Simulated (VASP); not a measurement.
All values below come from PBE GGA, VASP's PBE PAW potentials (set 64) (plane waves; VASP).

Input for VASP

### INCAR
```
SYSTEM = Mg2Sn
PREC = Accurate; ENCUT = 500; LREAL = F
LASPH = T
EDIFF = 1E-6; NELM = 100; ALGO = Normal
LMAXMIX = 4
ISMEAR = 1; SIGMA = 0.1
GGA = PE
IBRION = 2; NSW = 40; ISIF = 3
EDIFFG = -0.02; PSTRESS = 100
LWAVE = F; LCHARG = F
```

### POSCAR
```
Mg2Sn
1
    0.0000000000     3.2161221623     3.2161221623
    3.2161221623    -0.0000000000     3.2161221623
    3.2161221623     3.2161221623     0.0000000000
Mg Sn
2 1
Direct
  0.2500000000   0.2500000000   0.2500000000
  0.7500000000   0.7500000000   0.7500000000
  0.0000000000   0.0000000000   0.0000000000
```

KPOINTS:
```
Automatic
0
G
8 8 8
```

POTCAR, in this order: Mg Sn_d (PBE.64 set). Program: vasp_std.

The run wrote:

OUTCAR:
```
 ion  position               nearest neighbor table
   1  0.250  0.250  0.250-   3 2.79   3 2.79   3 2.79   3 2.79   2 3.22   2 3.22   2 3.22   2 3.22
                             2 3.22   2 3.22
   2  0.750  0.750  0.750-   3 2.79   3 2.79   3 2.79   3 2.79   1 3.22   1 3.22   1 3.22   1 3.22
                             1 3.22   1 3.22
   3  0.000  0.000  0.000-   2 2.79   2 2.79   2 2.79   1 2.79   2 2.79   1 2.79   1 2.79   1 2.79
  LATTYP: Found a face centered cubic cell.
 ALAT       =     6.4322443246
 Subroutine PRICEL returns:
 Original cell was already a primitive cell.
 Subroutine GETGRP returns: Found 48 space group operations
The static configuration has the point symmetry O_h .
The dynamic configuration has the point symmetry O_h .
 Subroutine INISYM returns: Found 48 space group operations
 Subroutine IBZKPT returns following result:
 Found     29 irreducible k-points:

 Following reciprocal coordinates:
            Coordinates               Weight
  0.000000  0.000000  0.000000      1.000000
  0.125000  0.000000  0.000000      8.000000
  0.250000  0.000000  0.000000      8.000000
  0.375000  0.000000  0.000000      8.000000
  0.500000  0.000000  0.000000      4.000000
  0.125000  0.125000  0.000000      6.000000
  0.250000  0.125000  0.000000     24.000000
  0.375000  0.125000  0.000000     24.000000
  0.500000  0.125000  0.000000     24.000000
 -0.375000  0.125000  0.000000     24.000000
 -0.250000  0.125000  0.000000     24.000000
 -0.125000  0.125000  0.000000     12.000000
  0.250000  0.250000  0.000000      6.000000
  0.375000  0.250000  0.000000     24.000000
  0.500000  0.250000  0.000000     24.000000
 -0.375000  0.250000  0.000000     24.000000
 -0.250000  0.250000  0.000000     12.000000
  0.375000  0.375000  0.000000      6.000000
  0.500000  0.375000  0.000000     24.000000
 -0.375000  0.375000  0.000000     12.000000
  0.500000  0.500000  0.000000      3.000000
  0.375000  0.250000  0.125000     24.000000
  0.500000  0.250000  0.125000     48.000000
 -0.375000  0.250000  0.125000     24.000000
  0.500000  0.375000  0.125000     24.000000
 -0.375000  0.375000  0.125000     48.000000
 -0.250000  0.375000  0.125000     24.000000
 -0.375000  0.500000  0.125000     12.000000
 -0.250000  0.500000  0.250000      6.000000
   k-points           NKPTS =     29   k-points in BZ     NKDIM =     29   number of bands    NBANDS=     13
   number of dos      NEDOS =    301   number of ions     NIONS =      3
   total plane-waves  NPLWV =  46656
   dimension x,y,z NGX =    36 NGY =   36 NGZ =   36
   dimension x,y,z NGXF=    72 NGYF=   72 NGZF=   72
   ions per type =               2   1
   PREC   = accura    normal or accurate (medium, high low for compatibility)
   ISTART =      0    job   : 0-new  1-cont  2-samecut
   ICHARG =      2    charge: 1-file 2-atom 10-const
   ISPIN  =      1    spin polarized calculation?
   LNONCOLLINEAR =      F non collinear calculations
   LSORBIT =      F    spin-orbit coupling
   INIWAV =      1    electr: 0-lowe 1-rand  2-diag
   ENCUT  =  500.0 eV  36.75 Ry    6.06 a.u.   8.29  8.29  8.29*2*pi/ulx,y,z
   NELM   =    100;   NELMIN=  2; NELMDL= -5     # of ELM steps
   EDIFF  = 0.1E-05   stopping-criterion for ELM
   LREAL  =      F    real-space projection
   NLSPLINE    = F    spline interpolate recip. space projectors
   LMAXMIX     =    4 max onsite mixed and CHGCAR
   VOSKOWN=      0    Vosko Wilk Nusair interpolation
   EDIFFG = -.2E-01   stopping-criterion for IOM
   NSW    =     40    number of steps for IOM
   NBLOCK =      1;   KBLOCK =     40    inner block; outer block
   IBRION =      2    ionic relax: 0-MD 1-quasi-New 2-CG
   NFREE  =      1    steps in history (QN), initial steepest desc. (CG)
   ISIF   =      3    stress and relaxation
   ISYM   =      2    0-nonsym 1-usesym 2-fastsym
...
```

**OSZICAR**
```
       N       E                     dE             d eps       ncg     rms          rms(c)
DAV:   1     0.911281315445E+02    0.91128E+02   -0.84791E+03   754   0.150E+03
DAV:   2    -0.186086923476E+00   -0.91314E+02   -0.88938E+02   774   0.323E+02
DAV:   3    -0.720048288233E+01   -0.70144E+01   -0.67714E+01   964   0.835E+01
DAV:   4    -0.737027413606E+01   -0.16979E+00   -0.16975E+00   850   0.145E+01
DAV:   5    -0.737696688141E+01   -0.66927E-02   -0.66926E-02  1067   0.271E+00    0.364E+00
DAV:   6    -0.716016724330E+01    0.21680E+00   -0.20775E-01   869   0.214E+00    0.211E+00
DAV:   7    -0.709237408145E+01    0.67793E-01   -0.20525E-01   884   0.335E+00    0.444E-01
DAV:   8    -0.709340788492E+01   -0.10338E-02   -0.11687E-02   929   0.144E+00    0.168E-01
DAV:   9    -0.709361871910E+01   -0.21083E-03   -0.71113E-04   899   0.356E-01    0.255E-02
DAV:  10    -0.709362162928E+01   -0.29102E-05   -0.78439E-05   867   0.567E-02    0.972E-03
DAV:  11    -0.709362336453E+01   -0.17352E-05   -0.11038E-05   872   0.309E-02    0.359E-03
DAV:  12    -0.709362348668E+01   -0.12215E-06   -0.36973E-07   622   0.704E-03
   1 F= -.29410529E+01 E0= -.29411416E+01  d E =-.294105E+01
```

**OUTCAR**
```
------------------------ aborting loop because EDIFF is reached ----------------------------------------
  FORCE on cell =-STRESS in cart. coord.  units (eV):
  Direction    XX          YY          ZZ          XY          YZ          ZX
  --------------------------------------------------------------------------------------
  Total        4.1686294      4.1686294      4.1686294      0.0000000      0.0000000     -0.0000000
  in kB      100.3867189    100.3867189    100.3867189      0.0000000      0.0000000     -0.0000000
  external PRESSURE =       0.3867189 kB  Pullay stress =     100.0000000 kB
  volume of cell :       66.53
      direct lattice vectors                 reciprocal lattice vectors
     0.000000000  3.216122162  3.216122162    -0.155466731  0.155466731  0.155466731
     3.216122162  0.000000000  3.216122162     0.155466731 -0.155466731  0.155466731
     3.216122162  3.216122162  0.000000000     0.155466731  0.155466731 -0.155466731
  FREE ENERGIE OF THE ION-ELECTRON SYSTEM (eV)
  ---------------------------------------------------
  free  energy   TOTEN  =        -7.0936234867 eV

  energy  without entropy=       -7.0938896871  energy(sigma->0) =       -7.09371222
  enthalpy is  TOTEN    =        -2.9410528985 eV   P V=        4.1525705882

 reached required accuracy - stopping structural energy minimisation
```
(Selected blocks of OUTCAR.)

The compound is Mg2Sn in the antifluorite structure. It was relaxed first under an external pressure of 10 GPa.
